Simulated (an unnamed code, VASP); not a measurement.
# In14Ga20O51 (partly crystallised 41In2O3-59Ga2O3 (mol %)) in two plane-wave programs, part 3 of 3

Aim: how closely do two programs agree when they are given the same cell, functional and k mesh? Of the first pair: The structure shown is the start of the unnamed-code relaxation below; VASP solves that cell, so the two are compared at the walk's first step.

VASP 6.6.1 and the unnamed code.

So far. Step 3 (VASP: single point, PBE, start cell, pair 1): The run ends at a pressure of 21.82 GPa, with forces up to 1.3 eV/Å. Step 6 (VASP: single point, PBE, relaxed atoms in a fixed cell …): The run ends at a pressure of 10.67 GPa, with forces up to 0.071 eV/Å.

### 9. VASP: single point, PBE, start cell, pair 3

Level of this step: PBE; plane waves and PAW (In_d, Ga_d, O) (VASP).

The same cell, functional, mesh and smearing now go to VASP, with its own data sets.

Input file INCAR:

```
SYSTEM = In14Ga20O51
PREC = Accurate
ENCUT = 520
EDIFF = 1E-06
NELM = 120
ISMEAR = 0
SIGMA = 0.025
LREAL = Auto
ALGO = Normal
GGA = PE
NBANDS = 440
LORBIT = 11
LWAVE = .FALSE.
LCHARG = .FALSE.
ISIF = 2
LASPH = .TRUE.
GGA_COMPAT = .FALSE.
EFERMI = MIDGAP
NCORE = 2
```

Input file POSCAR:

```
In14Ga20O51
1.0
   10.3380500000      0.1561600000     -0.0657600000
    0.1561600000     10.2775000000     -0.2219100000
   -0.0657600000     -0.2219100000     10.1917700000
In Ga O
14 20 51
Direct
    0.1285616494      0.1697438107      0.0879554840
    0.5430555264      0.9229425055      0.4571454716
    0.2553292472      0.6849935523      0.3356921683
    0.2828172862      0.7798780179      0.6928983676
    0.2311463245      0.0138303104      0.3309306692
    0.7652825972      0.7842435728      0.6933885355
    0.0096574400      0.8905241221      0.5505374710
    0.2804000557      0.1232451338      0.6346678188
    0.3473859098      0.8570303518      0.0201758579
    0.5322230911      0.1433764008      0.1602582915
    0.0085761250      0.6592702559      0.8791370516
    0.4902445827      0.3274001140      0.8530992990
    0.2632580779      0.3485357209      0.3239432810
    0.7440878060      0.4406307712      0.6740548098
    0.7869636156      0.8810266514      0.0403030437
    0.5682553173      0.2712433642      0.4593863563
    0.2678363575      0.4190930981      0.6090516042
    0.2637975223      0.5208514427      0.9046249541
    0.4767389950      0.5232058454      0.1270588882
    0.5544464799      0.6810795464      0.8615087235
    0.7579069975      0.4704059553      0.9920777009
    0.5362554928      0.6169352513      0.5060326384
    0.0493027202      0.9816105933      0.8589157088
    0.7770022799      0.0900628798      0.6577347726
    0.7886565940      0.1964155858      0.9738984141
    0.0252758255      0.8307268611      0.1890062998
    0.9952026260      0.5801207182      0.5587919579
    0.7487415593      0.3845497686      0.2597166816
    0.0106236603      0.3055880473      0.7914927099
    0.9752504834      0.2459986994      0.4927526861
    0.8551266751      0.0673427222      0.2913406752
    0.5501560341      0.0048638246      0.8363765658
    0.9939673783      0.5039608192      0.1594126673
    0.7866953838      0.6900612273      0.3323627373
    0.1105323476      0.3613646471      0.1797390479
    0.1990277507      0.0009078200      0.9747658669
    0.8377306617      0.8189706905      0.2158140298
    0.8424581320      0.3352677152      0.1008165712
    0.6089670167      0.2599092473      0.0063700547
    0.8911242549      0.5883707141      0.0299129274
    0.1099232512      0.8428944720      0.3758891012
    0.3124545325      0.1671909858      0.2095365537
    0.1018012377      0.6571188374      0.1831198791
    0.9708051732      0.8546190425      0.9898073308
    0.4406760565      0.8417874243      0.8133307467
    0.6149791662      0.7341696007      0.3882800148
    0.0321595290      0.0260343648      0.2149079205
    0.1439299194      0.1856215275      0.4416265383
    0.3692967460      0.4144171710      0.0110038068
    0.8328624127      0.3487770977      0.8445604795
    0.9947178576      0.1596098679      0.9225612109
    0.8548146365      0.0071359451      0.4642761903
    0.3495873256      0.9762569007      0.5018784795
    0.3674114464      0.4895179843      0.7475825997
    0.7251086762      0.0753053835      0.8435133607
    0.7707592224      0.0556339978      0.1191481820
    0.8723843017      0.6086955236      0.7300246783
    0.6556698112      0.5257139891      0.1496774396
    0.1697618203      0.4988427914      0.4730151623
    0.9398019768      0.4114026490      0.5788391751
    0.5805786763      0.3172262506      0.2796447066
    0.6412922392      0.9508691863      0.6417117693
    0.1636870402      0.9638054371      0.6997059514
    0.5806496217      0.0887010664      0.3609546892
    0.3832827075      0.3035195038      0.5032451364
    0.9115584728      0.9236606951      0.7326022497
    0.9438326126      0.1731229481      0.6572934972
    0.8707093960      0.5235147005      0.3054946292
    0.4360737753      0.1425490806      0.7757444760
    0.5097807552      0.9880339896      0.0217506679
    0.6981628532      0.7946564687      0.9053533789
    0.8520736704      0.2453525574      0.3527138613
    0.3764244206      0.5213257161      0.2798769065
    0.6317576388      0.4615971329      0.4930819085
    0.0970285098      0.7066530633      0.6483656888
    0.6227566372      0.4965458778      0.8611596388
    0.4548514355      0.6696278330      0.0159057890
    0.2158295679      0.7026718338      0.8954698604
    0.8784322652      0.7185076853      0.4954202995
    0.6653304831      0.2415271000      0.6164335941
    0.3718415120      0.6968168406      0.5159832809
    0.1814435720      0.2920326367      0.7052392952
    0.3247751906      0.8503502481      0.2270811096
    0.6018988933      0.6640461135      0.6760689600
    0.0929274646      0.4598679459      0.8850631643
```

Input file KPOINTS:

```
Automatic mesh
0
Gamma
1 1 1
0 0 0
```

Potentials, in the order of the species: In_d, Ga_d and O (PBE family, release 64).

Launch:

```console
mpirun -np 8 vasp_gam
```

Numbers of over 12 decimals in the logs are rounded to 6 here.

Log:

```text
[... set-up lines as in an earlier step ...]
 entering main loop
       N       E                     dE             d eps       ncg     rms          rms(c)
DAV:   1     0.200353265233E+05    0.20035E+05   -0.28471E+05   880   0.321E+03
DAV:   2     0.511057223513E+04   -0.14925E+05   -0.14135E+05   880   0.969E+02
DAV:   3     0.371977713443E+03   -0.47386E+04   -0.44646E+04  1080   0.396E+02
DAV:   4    -0.474860547529E+03   -0.84684E+03   -0.81742E+03  1016   0.171E+02
[...]
DAV:  20    -0.481429084726E+03   -0.53141E-06   -0.36753E-05  1344   0.280E-02    0.793E-03
DAV:  21    -0.481429085533E+03   -0.80719E-06   -0.21240E-05  1016   0.170E-02    0.460E-03
DAV:  22    -0.481429085348E+03    0.18456E-06   -0.52839E-06   696   0.170E-02
   1 F= -.48142909E+03 E0= -.48142909E+03  d E =-.584317E-88
```

OUTCAR, selected parts (step 9):

```text
  FREE ENERGIE OF THE ION-ELECTRON SYSTEM (eV)
  ---------------------------------------------------
  free  energy   TOTEN  =      -481.4290853482 eV

  energy  without entropy=     -481.4290853482  energy(sigma->0) =     -481.42908535

[... 1 part as in an earlier step ...]
```

The run ends at a pressure of -3.87 GPa, with forces up to 0.24 eV/Å.

### 10. Differences

Forces on 8 of the 85 atoms, those with the largest forces and the largest differences (eV/Å; atoms numbered as in POSCAR):

| atom | unnamed code x, y, z | VASP x, y, z |
| --- | --- | --- |
| Ga15 | 0.112, -0.011, -0.003 | 0.063, -0.019, -0.024 |
| O38 | -0.235, 0.091, -0.056 | -0.177, 0.078, -0.037 |
| O40 | 0.060, -0.214, 0.010 | 0.043, -0.179, 0.007 |
| O49 | 0.083, 0.221, -0.153 | 0.064, 0.187, -0.130 |
| O54 | -0.217, -0.156, 0.030 | -0.165, -0.144, 0.022 |
| O58 | -0.108, -0.173, -0.095 | -0.104, -0.137, -0.069 |
| O61 | 0.169, -0.106, 0.125 | 0.134, -0.092, 0.098 |
| O68 | -0.130, 0.045, -0.165 | -0.110, 0.042, -0.129 |

The forces differ by 18 meV/Å r.m.s., which is 28.4 % of the r.m.s. force of 0.062 eV/Å (both taken over all components).

### 11. What came out

```json
{"r.m.s. force difference (single point, PBE, start cell, pair 1)": "5.5 % of the r.m.s. force", "r.m.s. force difference (single point, PBE, relaxed atoms in a fixed cell, pair 2)": "17 meV/Å", "r.m.s. force difference (single point, PBE, start cell, pair 3)": "18 meV/Å"}
```

What this shows: The r.m.s. force difference is 5.5 % of the r.m.s. force (single point, PBE, start cell, pair 1), beyond the 3 % picked in this series as the mark of a large difference. What causes the difference of the single point, PBE, start cell, pair 1 pair stays open here. What causes the difference of the single point, PBE, relaxed atoms in a fixed cell, pair 2 pair stays open here. What causes the difference of the single point, PBE, start cell, pair 3 pair stays open here. 1 further pair of this series is not shown here. Such differences can come from data sets, numerical settings and the points named under the comparisons, not from the functional's error against experiment.

[Lines on the potential files, build, host, timing and source positions are cut from VASP's logs without a mark.]

[Logs are printed without paths, hosts, clocks, repeated set-up lines and the standing remarks that a program may print on its own settings, such as how far it seeks lower states.]

[Hosts, paths, dates, database ids (printed as entryN), source tags and the programs' standing remarks are cut or masked in the printed files.]

[VASP runs that did not converge can be left out without a line of their own.]
